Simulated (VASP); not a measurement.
Level of theory: PBEsol GGA, VASP's PBE PAW potentials (set 64) (plane waves; VASP).

A VASP calculation is set up with these files.

### INCAR
```
! general
SYSTEM =Re
PREC   =Accurate
ENCUT  =500
LREAL  =.False.
LASPH  =.True.   ! aspherical one-centre terms

! electronic loop
EDIFF  =1E-6   ! SCF stop (eV)
NELM   =100   ! most electronic steps
ALGO   =Normal
LMAXMIX=6   ! l cut-off of mixed one-centre charges

! smearing
ISMEAR =1   ! Methfessel-Paxton
SIGMA  =0.1   ! width (eV)

! functional
GGA    =PS   ! PBEsol

! ions
IBRION =2
NSW    =40
ISIF   =3   ! ions, shape and volume
EDIFFG =-0.02   ! ionic stop
PSTRESS=450

! output
LWAVE  =.False.
LCHARG =.False.
```

### KPOINTS
```
Regular mesh
0
G
  15 15 9
```

**POSCAR**
```
Re
1
    1.3455976341    -2.3306433384    -0.0000000000
    1.3455976341     2.3306433384    -0.0000000000
    0.0000000000    -0.0000000000     4.3507501632
Re
2
Direct
  0.3333330000   0.6666670000   0.2500000000
  0.6666670000   0.3333330000   0.7500000000
```

POTCAR, in this order: Re (PBE.64 set). Program: vasp_std.

Energy and stress use the plane-wave basis of the starting cell. Unless said otherwise, spin-orbit coupling is left out, though it shifts the bands of the heavy elements here.

Q: What does the run give for the energy per atom (σ→0), volume per atom, band gap (on the k-mesh)?

A: 
```json
{
 "energy per atom (σ→0)": "-13.206 eV/atom",
 "band gap (on the k-mesh)": "none (metal, semimetal or under 0.01 eV)",
 "volume_per_atom": "13.28 Å³/atom"
}
```

OSZICAR:
```
...
DAV:   4    -0.264156243062E+02   -0.16261E-06   -0.17022E-07  1761   0.175E-02
   4 F= -.18949504E+02 E0= -.18950091E+02  d E =-.343809E-01
       N       E                     dE             d eps       ncg     rms          rms(c)
DAV:   1    -0.264117037480E+02    0.39204E-02   -0.88839E-04  3014   0.191E+00    0.116E-01
DAV:   2    -0.264117005069E+02    0.32411E-05   -0.81427E-06  4425   0.117E-01    0.468E-02
DAV:   3    -0.264116993967E+02    0.11102E-05   -0.11713E-06  1700   0.687E-02    0.813E-03
DAV:   4    -0.264116995900E+02   -0.19332E-06   -0.22099E-06  2106   0.139E-02
   5 F= -.18949512E+02 E0= -.18950098E+02  d E =-.343896E-01
```

The crystal is elemental Re in the hcp structure. This run relaxes it under an external pressure of 45 GPa. F and E0 in OSZICAR include the pressure-volume term, while the energy per atom given above leaves it out. Symmetry was kept, so distortions that lower it aren't found.
